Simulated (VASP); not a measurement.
Given:

```
CELL_PARAMETERS angstrom
      1.37246    -2.35340     0.00000
      1.37246     2.35340     0.00000
      0.00000     0.00000     4.39742
ATOMIC_POSITIONS crystal
  Tc 0.33158 0.66842 0.25000
  Tc 0.66842 0.33158 0.75000
```

Method: PBE GGA, VASP's PBE PAW potentials (set 64) (plane waves; VASP). Numerical set-up: 480 eV cut-off, 14×14×8 Γ-centred mesh, first-order Methfessel-Paxton smearing of 0.10 eV, potentials Tc_pv.

Task: Estimate the energy per atom (σ→0), pressure, band gap (on the k-mesh) with the smallest direct gap where there is one.

Result: 
```json
{
  "band gap (on the k-mesh)": "none (metal, semimetal or under 0.01 eV)",
  "energy per atom (σ→0)": "-10.346 eV/atom",
  "pressure": "3.98 GPa"
}
```

The compound is Tc in the hcp structure. This cell was strained or had an atom moved on purpose. Symmetry was kept, so distortions that lower it aren't found.
